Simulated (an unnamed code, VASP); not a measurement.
## Be (linear Be chain) in two plane-wave programs

One calculation is typed for both programs; each brings its own data sets. How far apart do they land? The structure shown is the end of the unnamed-code relaxation below.

Program: the unnamed code. Level of theory: plane waves, with VASP 6.6.1 beside it; PBE. Results are calculated unless marked as measured.

### 1. The starting structure

The cell holds 1 atom: 1 Be. Its edges and angles: a = 7.500 Å, b = 7.500 Å, c = 2.156 Å, α = 90.0°, β = 90.0°, γ = 90.0°. Vacuum lies along a and b. The structure's axis is c.

### 2. The unnamed code: relaxation, PBE

The unnamed code runs on its default PAW (the set named soft_2) files.

This run makes the geometry at which the two programs are then compared.

input.yaml reads:

```yaml
crystal:
  lattice:
    - [7.5, 0.0, 0.0]
    - [0.0, 7.5, 0.0]
    - [0.0, 0.0, 1.7856]
  atoms:
    - { symbol: Be, position: [0.5, 0.5, 0.0] }
kpoints:
  mp_grid: { grid: [1, 1, 45] }
scf:
  occupations: { method: fermi_dirac, width: 0.05 }
hamiltonian:
  xc: pbe
relax:
  cell: { fix: [a, b, alpha, beta, gamma] }
  max_steps: 60
```

The run is started by

```console
> dft run input.yaml --threads 4 --pin off --max-ram 8192MiB --backend cpu --events-out ev --progress --plain --runs-dir out
```

Numbers of over 12 decimals in the logs are rounded to 6 here.

The log of the run:

```text
Engine: dft, x86_64-unknown-linux-gnu
Pseudopotentials: kind: paw
Pseudopotential: Be, paw, valence charge 2, recommended cutoff 420 eV (normal), Be.paw
Functional definition: PBE
  parameter kappa = 0.804
  parameter beta = 0.066725
  exchange = pbe_x(kappa = kappa, mu = beta*pi^2/3)
  correlation = pbe_c(beta = beta)
Crystal: 1 atoms, lattice volume = 100.440 Å³
Basis set: ecut = 420 eV, 1925 PW (Γ), exchange–correlation on 108×108×24 points (8 copies of the dense FFT grid, shifted against one another)
Bands: 5, of which v1, the nominal top of the filled ones, is band 1 counted from 1 (0 counted from 0)
Symmetry: 16 space group operations
Space group: P4/mmm (ITA 123), of the structure as read, at distance tolerance 4.6e-5 Å
k-points: 23 of 45
Non-local potential: Be, projectors of the file, l = 0: 2, l = 1: 2, l = 2: 1
PAW form: soft (Blöchl's): semilocal exchange-correlation on the pseudo side does not see the compensation charge
PAW one-centre angular grid: Be, 110 points (default); XC on 64 Gauss nodes
Initial density: superposition of atomic densities (neutral atoms: chi_scale 0, normalization atom), corrected by the library's trained network
Initial wavefunctions: pseudopotential atomic-orbital guess
Functional: x = pbe(κ = 0.804, μ = 0.219515), c = pbe(β = 0.066725)
SCF iter   1: F=—  HF=-89.788777 eV  |F-HF|=—  |Δ(HF+E_count)|=         —  Δρ=2.31e-3  dr2=8.25e-3  ethr=1.77e-3  ⟨swp⟩=5.1  Hψ=1294  notcnv=0
preconditioner: auto → LDOS  [metal: Δε(μ)=0.023 eV  Ē_g=7.707 eV  σ=0.050 eV  W_gap=0.11  n_scr=8 (ndim 8)  ℏωp=5.2 eV  f_vac=0.420  D(μ)=2.67/eV (n_scr^D=20)  β→1.0]
SCF iter   2: F=—  HF=-89.798675 eV  |F-HF|=—  |Δ(HF+E_count)|=   9.90e-3  Δρ=9.64e-4  dr2=7.93e-4  ethr=4.12e-4  ⟨swp⟩=3.0  Hψ=411  notcnv=0
SCF iter   3: F=—  HF=-89.799331 eV  |F-HF|=—  |Δ(HF+E_count)|=   6.56e-4  Δρ=4.18e-4  dr2=1.36e-4  ethr=3.96e-5  ⟨swp⟩=2.9  Hψ=198  notcnv=0
SCF iter   4: F=—  HF=-89.799593 eV  |F-HF|=—  |Δ(HF+E_count)|=   2.62e-4  Δρ=2.02e-4  dr2=2.71e-5  ethr=6.81e-6  ⟨swp⟩=2.8  Hψ=195  notcnv=0
SCF iter   5: F=—  HF=-89.799636 eV  |F-HF|=—  |Δ(HF+E_count)|=   4.25e-5  Δρ=4.10e-5  dr2=4.98e-7  ethr=1.35e-6  ⟨swp⟩=2.1  Hψ=225  notcnv=0
SCF iter   6: F=-89.799638 eV  HF=-89.799638 eV  |F-HF|=5.72e-8  |Δ(HF+E_count)|=   2.13e-6  Δρ=7.76e-6  dr2=2.24e-8  ethr=5.00e-9  ⟨swp⟩=4.7  Hψ=270  notcnv=0
SCF 1 converged in 6 iterations: F = -89.799638 eV  dr2 = 2.24e-8
  greatest PAW one-centre occupation: 0.515 electrons in one spin orbital (limit 2), on the Be atom at site 0 (counted from 0), in its partial waves of l = 0
relax step   1: F+E_penalty+E_count = -89.79963802 eV  Δ(F+E_penalty+E_count) = +0.000e0 eV  max|allowed force component| = 0.000e0 eV/Å  Δτ_max = 0.0000 Å  P = +3.479 GPa  Ω = 100.440 Å³  fix = [a, b, alpha, beta, gamma]  reactions: a -0.018, b -0.018 GPa  (6 SCF iters, dr2 threshold 1.00e-7 eV, accepted)
[...]
relax step   6: F+E_penalty+E_count = -90.38281771 eV  Δ(F+E_penalty+E_count) = -1.452e-3 eV  max|allowed force component| = 0.000e0 eV/Å  Δτ_max = 0.0000 Å  P = -0.052 GPa  Ω = 121.041 Å³  energy of the carried Pulay correction = -4.471e-4 eV  fix = [a, b, alpha, beta, gamma]  reactions: a -0.096, b -0.096 GPa  (4 SCF iters, dr2 threshold 1.00e-7 eV, accepted)
[...]
relax step   7: F+E_penalty+E_count = -90.38494133 eV  Δ(F+E_penalty+E_count) = -2.124e-3 eV  max|allowed force component| = 0.000e0 eV/Å  Δτ_max = 0.0000 Å  P = -0.037 GPa  Ω = 121.041 Å³  fix = [a, b, alpha, beta, gamma]  reactions: a -0.091, b -0.091 GPa  stress off target by 6.91e-2 GPa on what of the cell is left free  SCF on the basis re-selected at this cell (its energy is not comparable with the rows above)  (5 SCF iters)
[...]
relax step   8: F+E_penalty+E_count = -90.38498597 eV  Δ(F+E_penalty+E_count) = -4.464e-5 eV  max|allowed force component| = 0.000e0 eV/Å  Δτ_max = 0.0000 Å  P = -0.059 GPa  Ω = 121.249 Å³  energy of the carried Pulay correction = -3.146e-6 eV  fix = [a, b, alpha, beta, gamma]  reactions: a -0.091, b -0.091 GPa  (4 SCF iters, dr2 threshold 1.19e-8 eV, accepted)
[...]
relax step   9: F+E_penalty+E_count = -90.38498971 eV  Δ(F+E_penalty+E_count) = -3.737e-6 eV  max|allowed force component| = 0.000e0 eV/Å  Δτ_max = 0.0000 Å  P = -0.059 GPa  Ω = 121.249 Å³  fix = [a, b, alpha, beta, gamma]  reactions: a -0.091, b -0.091 GPa  stress off target by 4.68e-3 GPa on what of the cell is left free  SCF on the basis re-selected at this cell (its energy is not comparable with the rows above)  (4 SCF iters)
basis re-selected at this cell: Δ(F+E_penalty+E_count) = -3.737e-6 eV, ΔP = +0.000 GPa vs the last step (what re-selecting the basis moved, of the pressure what is left beyond the Pulay correction that the steps carried, after the strain that the cell walked since its last selection, with what the two solves' SCF thresholds leave and, on support functions, any second-order correction that the steps lacked; it is no measure of the basis error at this ecutwfc). This SCF's stress stands 4.68e-3 GPa from its target on what of the cell is left free (relax.cell.stress_tol is 5.00e-2 GPa) and its largest allowed force component is 0.00e0 eV/Å (relax.f_tol is 1.00e-2 eV/Å): [rest of the remark cut]
SCF converged after 4 iterations
Free energy (F): -90.384990 eV
Harris-Foulkes:  -90.384990 eV  (|F-HF|=5.63e-12)
Internal energy: -90.383388 eV  (E = F + TS)
E sigma→0 (E₀):  -90.384189 eV
Entropy (-TS):   -0.001602 eV (-1.602 meV/atom)
Fermi energy:    -2.366430 eV
--- Per-component energies (eV) ---
  E_band       = -9.460105
  E_kinetic    = 15.191294
  E_local      = -48.256941  (includes V_loc(G=0)·N_el)
  E_nonlocal   = 5.845378
  E_hartree    = 18.012096
  E_xc         = -16.741764
  E_vxc        = -16.730294  (∫ρ·V_xc dr)
  E_paw        = -59.634342  (= ΣΔE_a)
  E_vpaw       = -1.533736  (= ΣTr[D̂ρ^β])
  E_aug_tail   = -0.000000  (compensation charges beyond the density's cutoff)
  E_ewald      = -4.799108
  E_smearing   = -0.001602  (= −TS)
  E_closure    = -0.000000  (closes the sum)
  Σ components = -90.384990   (vs F -90.384990, Δ=0.00e0)
--- Forces (eV/Å), atoms counted from 1 ---
  atom   1  Be     0.00000000     0.00000000     0.00000000
  max |Σ_I F_I| component: 0.00e0 eV/Å
--- Stress (GPa, compression-positive) ---
       -0.090937       0.000000       0.000000
        0.000000      -0.090937       0.000000
        0.000000       0.000000       0.004677
  P = ⅓ Tr σ = -0.0591 GPa (-0.591 kbar)
--- Relaxed structure (7 steps of the walk, 7 accepted, 2 SCFs on fresh bases) ---
  F+E_penalty+E_count = -90.38498971 eV   max|allowed force component| = 0.000e0 eV/Å   (the final SCF, on the basis selected at the relaxed cell)
  cell:  # Å, volume = 121.2486 Å³
    - [7.5, 0.0, 0.0]
    - [0.0, 7.5, 0.0]
    - [0.0, 0.0, 2.155531]
  atoms:
    - { symbol: Be, position: [0.5, 0.5, 0.0] }
```

Wall time 3.6 s (4 threads of Intel Xeon 6975P-C (Granite Rapids), shared host).

The column dr2 measures how far the density is from self-consistency, as an energy; F and HF (Harris–Foulkes) agree once it is small.

### 3. VASP: single point, PBE

The same cell, functional, mesh and smearing now go to VASP, with its own data sets.

Lines of VASP's logs that name or quote its potential files are left out.

INCAR reads:

```
PREC = Accurate
ENCUT = 520
EDIFF = 1E-7
ISMEAR = -1
SIGMA = 0.05
LREAL = F
LASPH = T
NELM = 100
ALGO = Normal
ISIF = 2
LWAVE = F
LCHARG = F
GGA = PE
NBANDS = 7
```

POSCAR reads:

```
Be
1.0
    7.5000000000      0.0000000000      0.0000000000
    0.0000000000      7.5000000000      0.0000000000
    0.0000000000      0.0000000000      2.1555312359
Be
1
Direct
    0.5000000000      0.5000000000      0.0000000000
```

KPOINTS reads:

```
regular mesh
0
Gamma
  1 1 45
```

Potentials, in the order of the species: Be (PBE family, release 64).

The run is started by

```console
> mpirun -np 1 vasp_std > vasp.out
```

The log of the run:

```text
[banner, memory and clock lines left out]
POSCAR found type information on POSCAR Be
 POSCAR found :  1 types and       1 ions
 LDA part: xc-table for (Slater+PW92), standard interpolation
 POSCAR, INCAR and KPOINTS ok, starting setup
 FFT: planning ... GRIDC
 FFT: planning ... GRID_SOFT
 FFT: planning ... GRID
 WAVECAR not read
 entering main loop
N       E                     dE             d eps       ncg     rms          rms(c)
DAV:   1     0.228970522970E+01    0.22897E+01   -0.66917E+02   322   0.170E+02
DAV:   2    -0.155388765029E+01   -0.38436E+01   -0.26427E+01   434   0.155E+01
DAV:   3    -0.169283718548E+01   -0.13895E+00   -0.13895E+00   399   0.434E+00
DAV:   4    -0.169364185781E+01   -0.80467E-03   -0.80467E-03   497   0.342E-01
DAV:   5    -0.169364677562E+01   -0.49178E-05   -0.49182E-05   455   0.163E-02    0.270E+00
DAV:   6    -0.151017716719E+01    0.18347E+00   -0.10908E-01   420   0.978E-01    0.159E+00
DAV:   7    -0.138662191489E+01    0.12356E+00   -0.34545E-01   399   0.158E+00    0.191E-01
DAV:   8    -0.138979232121E+01   -0.31704E-02   -0.45640E-03   350   0.341E-01    0.107E-01
DAV:   9    -0.138909730678E+01    0.69501E-03   -0.31391E-03   399   0.155E-01    0.398E-02
DAV:  10    -0.139061463972E+01   -0.15173E-02   -0.10769E-03   357   0.145E-01    0.247E-02
DAV:  11    -0.139065760038E+01   -0.42961E-04   -0.41174E-05   406   0.348E-02    0.522E-03
DAV:  12    -0.139077779496E+01   -0.12019E-03   -0.29887E-05   329   0.319E-02    0.149E-03
DAV:  13    -0.139078107810E+01   -0.32831E-05   -0.29961E-06   322   0.123E-02    0.942E-04
DAV:  14    -0.139078109442E+01   -0.16324E-07   -0.18371E-07   399   0.279E-03
   1 F= -.13907811E+01 E0= -.13900209E+01  d E =-.152041E-02
```

From OUTCAR (step 3):

```text
 ion  position               nearest neighbor table
   1  0.500  0.500  0.000-

----------------------------------------------------------------------------------------

  volume of cell :     121.2486

  direct lattice vectors                    reciprocal lattice vectors
     7.500000000  0.000000000  0.000000000     0.133333333  0.000000000  0.000000000
     0.000000000  7.500000000  0.000000000     0.000000000  0.133333333  0.000000000
     0.000000000  0.000000000  2.155531236     0.000000000  0.000000000  0.463922760

 Following reciprocal coordinates:
            Coordinates               Weight
  0.000000  0.000000  0.000000      1.000000
  0.000000  0.000000  0.022222      2.000000
  0.000000  0.000000  0.044444      2.000000
  0.000000  0.000000  0.066667      2.000000
  0.000000  0.000000  0.088889      2.000000
  0.000000  0.000000  0.111111      2.000000
  0.000000  0.000000  0.133333      2.000000
  0.000000  0.000000  0.155556      2.000000
  0.000000  0.000000  0.177778      2.000000
  0.000000  0.000000  0.200000      2.000000
  0.000000  0.000000  0.222222      2.000000
  0.000000  0.000000  0.244444      2.000000
  0.000000  0.000000  0.266667      2.000000
  0.000000  0.000000  0.288889      2.000000
  0.000000  0.000000  0.311111      2.000000
  0.000000  0.000000  0.333333      2.000000
  0.000000  0.000000  0.355556      2.000000
  0.000000  0.000000  0.377778      2.000000
  0.000000  0.000000  0.400000      2.000000
  0.000000  0.000000  0.422222      2.000000
  0.000000  0.000000  0.444444      2.000000
  0.000000  0.000000  0.466667      2.000000
  0.000000  0.000000  0.488889      2.000000
   k-points           NKPTS =     23   k-points in BZ     NKDIM =     23   number of bands    NBANDS=      7
   number of dos      NEDOS =    301   number of ions     NIONS =      1
   total plane-waves  NPLWV =  50176
   dimension x,y,z NGX =    56 NGY =   56 NGZ =   16
   dimension x,y,z NGXF=   112 NGYF=  112 NGZF=   32
   ions per type =               1
   NGX,Y,Z   is equivalent  to a cutoff of  12.41, 12.41, 12.34 a.u.
[...]
---------------------------------------------------
  free energy    TOTEN  =        -1.39078109 eV

  energy without entropy =       -1.38926069  energy(sigma->0) =       -1.39002089

 E-fermi :  -2.4338

 val. band max:       -2.6166768341   @ k =   0.0000   0.0000   0.4889
 cond. band min:      -2.2021750778   @ k =   0.0000   0.0000   0.0000
 fundamental gap:      0.4145017563
 Fermi energy:        -2.4338222331

 k-point     1 :       0.0000    0.0000    0.0000
  band No.  band energies     occupation
      1      -6.4213      2.00000
      2      -2.2022      0.01926
      3      -2.2022      0.01926
      4       0.1464      0.00000
      5       1.5248      0.00000
      6       3.1648      0.00000
      7       3.1648      0.00000

 k-point     2 :       0.0000    0.0000    0.0222
  band No.  band energies     occupation
      1      -6.4099      2.00000
      2      -2.1867      0.01417
      3      -2.1867      0.01417
      4       0.1613      0.00000
      5       1.5408      0.00000
      6       3.1806      0.00000
      7       3.1806      0.00000

 k-point     3 :       0.0000    0.0000    0.0444
  band No.  band energies     occupation
      1      -6.3759      2.00000
      2      -2.1402      0.00562
      3      -2.1402      0.00562
      4       0.2059      0.00000
      5       1.5888      0.00000
      6       3.2280      0.00000
      7       3.2280      0.00000

------------------------ aborting loop because EDIFF is reached ----------------------------------------

  FORCE on cell =-STRESS in cart. coord.  units (eV):
  Direction    XX          YY          ZZ          XY          YZ          ZX
  --------------------------------------------------------------------------------------
  augment    -0.52829    -0.52829    -0.39104    -0.00000     0.00000     0.00000
  -------------------------------------------------------------------------------------
  Total       -0.0693706     -0.0693706      0.0022657      0.0000000      0.0000000      0.0000000
  in kB       -0.9166624     -0.9166624      0.0299384      0.0000000      0.0000000      0.0000000
  external PRESSURE =      -0.6011288 kB  Pullay stress =       0.0000000 kB

 VOLUME and BASIS-vectors are now :
 -----------------------------------------------------------------------------
  energy-cutoff  :      520.00
  volume of cell :      121.25
      direct lattice vectors                 reciprocal lattice vectors
     7.500000000  0.000000000  0.000000000     0.133333333  0.000000000  0.000000000
     0.000000000  7.500000000  0.000000000     0.000000000  0.133333333  0.000000000
     0.000000000  0.000000000  2.155531236     0.000000000  0.000000000  0.463922760

 POSITION                                       TOTAL-FORCE (eV/Angst)
 -----------------------------------------------------------------------------------
      3.75000      3.75000      0.00000         0.000000      0.000000      0.000000
 -----------------------------------------------------------------------------------
    total drift:                                0.000000     -0.000000     -0.000000

  FREE ENERGIE OF THE ION-ELECTRON SYSTEM (eV)
  ---------------------------------------------------
  free  energy   TOTEN  =        -1.3907810944 eV

  energy  without entropy=       -1.3892606863  energy(sigma->0) =       -1.39002089

[... 20 further parts left out ...]
```

### 4. Comparison

Known differences besides the potentials themselves: the cutoff is 420 eV in the unnamed code and 520 eV in VASP; the unnamed code's pressure holds a Pulay correction, VASP's none. Total energies have different zeros and are not compared.

The two programs side by side:

| quantity | unnamed code | VASP | difference |
| --- | --- | --- | --- |
| pressure (GPa) | -0.06 | -0.06 | 0.00 |
| gap on the k mesh (eV) | 0.408 | 0.414 | -0.007 |

A gap on the mesh is an upper bound, since the band edges may lie between its points.

### 5. Results

```json
{
 "difference in gap on the k mesh (single point, PBE)": "-0.0065 eV"
}
```

What this shows: The difference in gap on the k mesh is -0.0065 eV (single point, PBE), within the 0.08 eV picked in this series as the mark of a large difference. 1 further pair of this series is not shown here. Such differences can come from data sets, numerical settings and the points named under the comparisons, not from the functional's error against experiment.

[Lines on the potential files, build, host, timing and source positions are cut from VASP's logs without a mark.]

[Logs are printed without paths, hosts, clocks, repeated set-up lines and the standing remarks that a program may print on its own settings, such as how far it seeks lower states.]

[Hosts, paths, dates, database ids (printed as entryN), source tags and the programs' standing remarks are cut or masked in the printed files.]

[VASP runs that did not converge can be left out without a line of their own.]
